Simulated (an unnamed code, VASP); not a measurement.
# Hf (Hf strained to the junction's net) in two plane-wave programs

Wanted: the spread between two codes on one cell, functional and k mesh. The structure shown is the end of the unnamed-code relaxation below.

Program: the unnamed code. Level of theory: plane waves, with VASP 6.6.1 beside it; PBE. Results are calculated unless marked as measured.

### Step 1. Starting point

Symmetry: P6_3/mmc, No. 194, hexagonal system. The conventional cell has a = 3.217 Å, b = 3.217 Å, c = 5.060 Å, α = 90.00°, β = 90.00°, γ = 120.00°. Hf has 12 Hf at 3.14 to 3.22 Å nearest.

As a file:

```cif
data_structure
_symmetry_space_group_name_H-M 'P 1'
_symmetry_Int_Tables_number 1
_cell_length_a 3.2170
_cell_length_b 3.2170
_cell_length_c 5.0600
_cell_angle_alpha 90.000
_cell_angle_beta 90.000
_cell_angle_gamma 120.000
_cell_volume 45.35
loop_
_atom_site_label
_atom_site_type_symbol
_atom_site_fract_x
_atom_site_fract_y
_atom_site_fract_z
_atom_site_occupancy
Hf1 Hf 0.00000 0.00000 0.00000 1
Hf2 Hf 0.33333 0.66667 0.50000 1
```

### Step 2. The unnamed code: relaxation, PBE

The unnamed code runs on its default PAW (the set named soft_2) files.

This run makes the geometry at which the two programs are then compared.

File input.yaml:

```yaml
crystal:
  lattice:
    - [3.217, 0.0, 0.0]
    - [-1.6085, 2.786003724, 0.0]
    - [0.0, 0.0, 5.0312203125]
  atoms:
    - { symbol: Hf, position: [0.0, 0.0, 0.0] }
    - { symbol: Hf, position: [0.3333333333, 0.6666666667, 0.5] }
kpoints:
  mp_grid: { grid: [12, 12, 6] }
scf:
  occupations: { method: fermi_dirac, width: 0.1 }
  max_iter: 150
hamiltonian:
  xc: pbe
relax:
  f_tol: 0.01
  max_steps: 40
  cell: { fix: [a, b, angles] }
```

Started as:

```
dft run input.yaml --threads 4 --pin off --max-ram 10240MiB --backend cpu --events-out ev --progress --plain --runs-dir out
```

Numbers of over 12 decimals in the logs are rounded to 6 here.

Log:

```text
Engine: dft, aarch64-unknown-linux-gnu
Pseudopotentials: kind: paw
Pseudopotential: Hf, paw, valence charge 26, recommended cutoff 420 eV (normal), Hf.paw
Functional definition: PBE
  parameter kappa = 0.804
  parameter beta = 0.066725
  exchange = pbe_x(kappa = kappa, mu = beta*pi^2/3)
  correlation = pbe_c(beta = beta)
Crystal: 2 atoms, lattice volume = 45.093 Å³
Basis set: ecut = 420 eV, 881 PW (Γ), exchange–correlation on 48×48×72 points (8 copies of the dense FFT grid, shifted against one another)
Bands: 32, of which v1, the nominal top of the filled ones, is band 26 counted from 1 (25 counted from 0)
Symmetry: 24 space group operations
Space group: P63/mmc (ITA 194), of the structure as read, at distance tolerance 3.6e-5 Å
k-points: 76 of 864
Non-local potential: Hf, projectors of the file, l = 0: 3, l = 1: 2, l = 2: 2, l = 3: 3
PAW form: soft (Blöchl's): semilocal exchange-correlation on the pseudo side does not see the compensation charge
PAW one-centre angular grid: Hf, 590 points (default); XC on 64 Gauss nodes
Initial density: superposition of atomic densities (neutral atoms: chi_scale 0, normalization atom), corrected by the library's trained network
Initial wavefunctions: pseudopotential atomic-orbital guess
Functional: x = pbe(κ = 0.804, μ = 0.219515), c = pbe(β = 0.066725)
SCF iter   1: F=—  HF=-31442.748235 eV  |F-HF|=—  |Δ(HF+E_count)|=         —  Δρ=2.88e-3  dr2=1.81e-3  ethr=1.77e-3  ⟨swp⟩=4.4  Hψ=7973  notcnv=0
preconditioner: auto → Kerker (q_TF=auto, 2.794 Å⁻¹)  [metal: Δε(μ)=0.019 eV  Ē_g=17.571 eV  σ=0.100 eV  W_gap=0.05  n_scr=22 (ndim 8)  ℏωp=38.3 eV  f_vac=0.000  D(μ)=1.66/eV (n_scr^D=22)]
SCF iter   2: F=—  HF=-31442.748580 eV  |F-HF|=—  |Δ(HF+E_count)|=   3.45e-4  Δρ=1.80e-3  dr2=7.92e-4  ethr=3.48e-6  ⟨swp⟩=2.6  Hψ=5048  notcnv=0
SCF iter   3: F=—  HF=-31442.748790 eV  |F-HF|=—  |Δ(HF+E_count)|=   2.10e-4  Δρ=2.58e-4  dr2=2.69e-5  ethr=1.52e-6  ⟨swp⟩=2.0  Hψ=2847  notcnv=0
SCF iter   4: F=—  HF=-31442.748813 eV  |F-HF|=—  |Δ(HF+E_count)|=   2.29e-5  Δρ=1.10e-4  dr2=2.85e-6  ethr=5.17e-8  ⟨swp⟩=2.0  Hψ=4357  notcnv=0
SCF iter   5: F=—  HF=-31442.748811 eV  |F-HF|=—  |Δ(HF+E_count)|=   1.88e-6  Δρ=4.29e-5  dr2=3.95e-7  ethr=5.48e-9  ⟨swp⟩=2.8  Hψ=4884  notcnv=0
SCF iter   6: F=—  HF=-31442.748811 eV  |F-HF|=—  |Δ(HF+E_count)|=   1.27e-8  Δρ=1.46e-5  dr2=4.19e-8  ethr=1.92e-10  ⟨swp⟩=5.5  Hψ=10749  notcnv=0
SCF iter   7: F=-31442.748811 eV  HF=-31442.748811 eV  |F-HF|=8.59e-10  |Δ(HF+E_count)|=   2.51e-8  Δρ=2.81e-6  dr2=3.00e-9  ethr=8.06e-11  ⟨swp⟩=4.7  Hψ=9058  notcnv=0
SCF 1 converged in 7 iterations: F = -31442.748811 eV  dr2 = 3.00e-9
  greatest PAW one-centre occupation: 0.998 electrons in one spin orbital (limit 2), on the Hf atom at site 1 (counted from 0), in its partial waves of l = 0
relax step   1: F+E_penalty+E_count = -31442.74881085 eV  Δ(F+E_penalty+E_count) = +0.000e0 eV  max|allowed force component| = 3.701e-17 eV/Å  Δτ_max = 0.0000 Å  P = +0.075 GPa  Ω = 45.093 Å³  fix = [a, b, alpha, beta, gamma]  reactions: a -0.437, b -0.437 GPa  (7 SCF iters, dr2 threshold 1.00e-7 eV, accepted)
[...]
relax step   2: F+E_penalty+E_count = -31442.74900846 eV  Δ(F+E_penalty+E_count) = -1.976e-4 eV  max|allowed force component| = 2.220e-16 eV/Å  Δτ_max = 0.0000 Å  P = -1.023 GPa  Ω = 45.551 Å³  energy of the carried Pulay correction = -1.257e-4 eV  fix = [a, b, alpha, beta, gamma]  reactions: a -1.105, b -1.105 GPa  (5 SCF iters, dr2 threshold 2.00e-7 eV, accepted)
[...]
relax step   3: F+E_penalty+E_count = -31442.74961011 eV  Δ(F+E_penalty+E_count) = -6.017e-4 eV  max|allowed force component| = 7.401e-17 eV/Å  Δτ_max = 0.0000 Å  P = -0.549 GPa  Ω = 45.350 Å³  energy of the carried Pulay correction = -7.080e-5 eV  fix = [a, b, alpha, beta, gamma]  reactions: a -0.817, b -0.817 GPa  (4 SCF iters, dr2 threshold 2.00e-7 eV, accepted)
[...]
relax step   4: F+E_penalty+E_count = -31442.74967995 eV  Δ(F+E_penalty+E_count) = -6.984e-5 eV  max|allowed force component| = 1.573e-16 eV/Å  Δτ_max = 0.0000 Å  P = -0.549 GPa  Ω = 45.350 Å³  fix = [a, b, alpha, beta, gamma]  reactions: a -0.817, b -0.817 GPa  stress off target by 1.14e-2 GPa on what of the cell is left free  SCF on the basis re-selected at this cell (its energy is not comparable with the rows above)  (6 SCF iters)
basis re-selected at this cell: Δ(F+E_penalty+E_count) = -6.984e-5 eV, ΔP = +0.000 GPa vs the last step (what re-selecting the basis moved, of the pressure what is left beyond the Pulay correction that the steps carried, after the strain that the cell walked since its last selection, with what the two solves' SCF thresholds leave and, on support functions, any second-order correction that the steps lacked; it is no m [...]
SCF converged after 6 iterations
Free energy (F): -31442.749680 eV
Harris-Foulkes:  -31442.749680 eV  (|F-HF|=2.91e-11)
Internal energy: -31442.692498 eV  (E = F + TS)
E sigma→0 (E₀):  -31442.721089 eV
Entropy (-TS):   -0.057182 eV (-28.591 meV/atom)
Fermi energy:    19.602069 eV
--- Per-component energies (eV) ---
  E_band       = 55.880479
  E_kinetic    = 847.484779
  E_local      = -10215.497468  (includes V_loc(G=0)·N_el)
  E_nonlocal   = -2488.800066
  E_hartree    = 4800.227671
  E_xc         = -599.957336
  E_vxc        = -532.025610  (∫ρ·V_xc dr)
  E_paw        = -13855.414893  (= ΣΔE_a)
  E_vpaw       = 2844.263438  (= ΣTr[D̂ρ^β])
  E_aug_tail   = -0.000002  (compensation charges beyond the density's cutoff)
  E_ewald      = -9930.735182
  E_smearing   = -0.057182  (= −TS)
  E_closure    = 0.000000  (closes the sum)
  Σ components = -31442.749680   (vs F -31442.749680, Δ=0.00e0)
--- Forces (eV/Å), atoms counted from 1 ---
  atom   1  Hf     0.00000000     0.00000000     0.00000000
  atom   2  Hf    -0.00000000    -0.00000000    -0.00000000
  max |Σ_I F_I| component: 5.55e-17 eV/Å
--- Stress (GPa, compression-positive) ---
       -0.817371       0.000000       0.000000
        0.000000      -0.817371       0.000000
        0.000000       0.000000      -0.011372
  P = ⅓ Tr σ = -0.5487 GPa (-5.487 kbar)
--- Relaxed structure (3 steps of the walk, 3 accepted, 1 SCFs on fresh bases) ---
  F+E_penalty+E_count = -31442.74967995 eV   max|allowed force component| = 1.573e-16 eV/Å   (the final SCF, on the basis selected at the relaxed cell)
  cell:  # Å, volume = 45.3503 Å³
    - [3.217000, 0, 0]
    - [-1.608500, 2.786004, 0]
    - [0, 0, 5.059968]
  atoms:
    - { symbol: Hf, position: [9.251858539620023e-18, -5.088522196306341e-17, 0] }
    - { symbol: Hf, position: [0.333333, 0.666667, 0.500000] }
```

It took 4.7 s on 4 threads of Arm Neoverse V2, shared host; peak memory 0.4 GiB.

### Step 3. VASP: single point, PBE

The same cell, functional, mesh and smearing now go to VASP, with its own data sets.

Lines of VASP's logs that name or quote its potential files are left out.

File INCAR:

```
SYSTEM = Hf
PREC = Accurate
ENCUT = 500
EDIFF = 1E-06
NELM = 120
ISMEAR = -1
SIGMA = 0.1
LREAL = .FALSE.
ALGO = Normal
GGA = PE
NBANDS = 16
LASPH = .TRUE.
LORBIT = 11
LWAVE = .FALSE.
LCHARG = .FALSE.
ISIF = 2
GGA_COMPAT = .FALSE.
KPAR = 2
```

File POSCAR:

```
Hf
1.0
    3.2170000000      0.0000000000      0.0000000000
   -1.6085000000      2.7860037240      0.0000000000
    0.0000000000      0.0000000000      5.0599679551
Hf
2
Direct
    0.0000000000      1.0000000000      0.0000000000
    0.3333333334      0.6666666666      0.5000000000
```

File KPOINTS:

```
Automatic mesh
0
Gamma
12 12 6
0 0 0
```

The projector-augmented-wave data sets are Hf_pv (PBE family, release 64).

Started as:

```
mpirun -np 2 vasp_std
```

Log:

```text
[banner, memory and clock lines left out]
running    2 mpi-ranks, on    1 nodes
 distrk:  each k-point on    1 cores,    2 groups
 distr:  one band on    1 cores,    1 groups

 POSCAR found type information on POSCAR Hf
 POSCAR found :  1 types and       2 ions
 LDA part: xc-table for (Slater+PW92), standard interpolation
 POSCAR, INCAR and KPOINTS ok, starting setup
 FFT: planning ... GRIDC
 FFT: planning ... GRID_SOFT
 FFT: planning ... GRID
 WAVECAR not read
 entering main loop
       N       E                     dE             d eps       ncg     rms          rms(c)
DAV:   1     0.475443435721E+02    0.47544E+02   -0.11035E+04  2432   0.114E+03
DAV:   2    -0.189174202562E+02   -0.66462E+02   -0.65040E+02  3216   0.248E+02
DAV:   3    -0.205916385247E+02   -0.16742E+01   -0.16656E+01  3248   0.271E+01
DAV:   4    -0.206050677499E+02   -0.13429E-01   -0.13425E-01  3048   0.300E+00
DAV:   5    -0.206052512171E+02   -0.18347E-03   -0.18345E-03  3192   0.285E-01    0.646E+01
DAV:   6    -0.200694825934E+02    0.53577E+00   -0.51384E-01  2944   0.485E+00    0.382E+01
DAV:   7    -0.198851343316E+02    0.18435E+00   -0.86519E-01  2952   0.603E+00    0.184E+00
DAV:   8    -0.198743594828E+02    0.10775E-01   -0.56685E-02  2752   0.162E+00    0.397E-01
DAV:   9    -0.198744656322E+02   -0.10615E-03   -0.11815E-03  3384   0.257E-01    0.199E-01
DAV:  10    -0.198744504615E+02    0.15171E-04   -0.56350E-05  2840   0.528E-02    0.220E-01
DAV:  11    -0.198744544742E+02   -0.40127E-05   -0.57811E-06  3192   0.190E-02    0.117E-02
DAV:  12    -0.198744545091E+02   -0.34943E-07   -0.40454E-07  1800   0.457E-03
   1 F= -.19874455E+02 E0= -.19845848E+02  d E =-.572127E-01
```

From OUTCAR (step 3):

```text
ion  position               nearest neighbor table
   1  0.000  0.000  0.000-   2 3.14   2 3.14   2 3.14   2 3.14   2 3.14   2 3.14
   2  0.333  0.667  0.500-   1 3.14   1 3.14   1 3.14   1 3.14   1 3.14   1 3.14

  LATTYP: Found a hexagonal cell.
 ALAT       =     3.2170000000
 C/A-ratio  =     1.5728840395

 Subroutine GETGRP returns: Found 24 space group operations
 (whereof 12 operations were pure point group operations)

The static configuration has the point symmetry D_3h.
 The point group associated with its full space group is D_6h.

 Found     76 irreducible k-points:

   k-points           NKPTS =     76   k-points in BZ     NKDIM =     76   number of bands    NBANDS=     16

   dimension x,y,z NGX =    24 NGY =   24 NGZ =   40
   dimension x,y,z NGXF=    48 NGYF=   48 NGZF=   80

   ENCUT  =  500.0 eV  36.75 Ry    6.06 a.u.   5.87  5.87  9.23*2*pi/ulx,y,z

   NELECT =      20.0000    total number of electrons

 k-points in reciprocal lattice and weights: Automatic mesh
   0.00000000  0.00000000  0.00000000       0.001
   0.08333333  0.00000000  0.00000000       0.007
   0.16666667 -0.00000000  0.00000000       0.007
   0.25000000  0.00000000  0.00000000       0.007
   0.33333333 -0.00000000  0.00000000       0.007
   0.41666667 -0.00000000  0.00000000       0.007
   0.50000000  0.00000000  0.00000000       0.003
   0.08333333  0.08333333  0.00000000       0.007
   0.16666667  0.08333333  0.00000000       0.014
[...]
0.33333333  0.25000000  0.50000000       0.014
   0.33333333  0.33333333  0.50000000       0.002

 average (electrostatic) potential at core
       1 -37.5272       2 -37.5272

 E-fermi :   4.8148

 k-point     1 :       0.0000    0.0000    0.0000
  band No.  band energies     occupation
    ...
      4     -25.4304      2.00000
      5     -25.4304      2.00000
      6     -25.4245      2.00000
      7      -2.5093      2.00000
      8       1.1717      2.00000
      9       5.4717      0.00281
     10       5.9888      0.00002
     11       5.9888      0.00002
     12       6.3319      0.00000
     13       6.8100      0.00000
    ...

 k-point     2 :       0.0833    0.0000    0.0000
  band No.  band energies     occupation
    ...
      4     -25.4681      2.00000
      5     -25.4351      2.00000
      6     -25.4327      2.00000
      7      -2.3037      2.00000
      8       1.3733      2.00000
      9       5.2005      0.04140
     10       5.5060      0.00199
     11       6.1822      0.00000
     12       6.5686      0.00000
     13       6.7198      0.00000
    ...

 k-point     3 :       0.1667   -0.0000    0.0000
  band No.  band energies     occupation
    ...
      6     -25.4488      2.00000
      7      -1.7162      2.00000
      8       1.9115      2.00000
      9       4.5481      1.87016
     10       4.8139      1.00490
     11       6.0660      0.00001
     12       6.6944      0.00000
     13       6.7518      0.00000
     14       6.7659      0.00000
     15       7.2530      0.00000
    ...

  Total       -0.3475614     -0.3475614     -0.1484260     -0.0000000      0.0000000     -0.0000000
  in kB      -12.2789611    -12.2789611     -5.2437250     -0.0000000      0.0000000     -0.0000000
  external PRESSURE =      -9.9338824 kB  Pullay stress =       0.0000000 kB

  energy-cutoff  :      500.00
  volume of cell :       45.35
      direct lattice vectors                 reciprocal lattice vectors
     3.217000000  0.000000000  0.000000000     0.310848617  0.179468533  0.000000000
    -1.608500000  2.786003724  0.000000000     0.000000000  0.358937065  0.000000000
     0.000000000  0.000000000  5.059967955     0.000000000  0.000000000  0.197629710

 POSITION                                       TOTAL-FORCE (eV/Angst)
 -----------------------------------------------------------------------------------
      0.00000      0.00000      0.00000        -0.000000      0.000000      0.000000
      0.00000      1.85734      2.52998         0.000000      0.000000      0.000000
 -----------------------------------------------------------------------------------
    total drift:                               -0.000000      0.000000      0.000000

  FREE ENERGIE OF THE ION-ELECTRON SYSTEM (eV)
  ---------------------------------------------------
  free  energy   TOTEN  =       -19.8744545091 eV

  energy  without entropy=      -19.8172417705  energy(sigma->0) =      -19.84584814

 total charge
# of ion       s       p       d       tot
------------------------------------------
    1        0.391   6.382   1.530   8.302
    2        0.391   6.382   1.530   8.302
--------------------------------------------------
tot          0.781  12.764   3.060  16.605

[... 3 further parts left out ...]
```

Harder data sets than Hf_pv exist (the GW ones), and pressures, volumes and forces can shift noticeably with them.

### Step 4. Comparison

Known differences besides the potentials themselves: the data sets hold 52 valence electrons in the unnamed code (on its default PAW (the set named soft_2) files) and 20 in VASP; the cutoff is 420 eV in the unnamed code and 500 eV in VASP; the unnamed code's pressure holds a Pulay correction, VASP's none. Total energies have different zeros and are not compared.

Compared:

| quantity | unnamed code | VASP | difference |
| --- | --- | --- | --- |
| pressure (GPa) | -0.55 | -0.99 | +0.44 |

### Step 5. What came out

| Item | Value |
| --- | --- |
| difference in pressure (single point, PBE) | 0.44 GPa |

In words: The difference in pressure is 0.44 GPa (single point, PBE), within the 1 GPa picked in this series as the mark of a large difference. The data sets hold unlike numbers of valence electrons (52 in the unnamed code and 20 in VASP), so part of the differences may come from the potentials. Such differences can come from data sets, numerical settings and the points named under the comparisons, not from the functional's error against experiment.

[Lines on the potential files, build, host, timing and source positions are cut from VASP's logs without a mark.]

[Logs are printed without paths, hosts, clocks, repeated set-up lines and the standing remarks that a program may print on its own settings, such as how far it seeks lower states.]

[Hosts, paths, dates, database ids (printed as entryN), source tags and the programs' standing remarks are cut or masked in the printed files.]

[VASP runs that did not converge can be left out without a line of their own.]
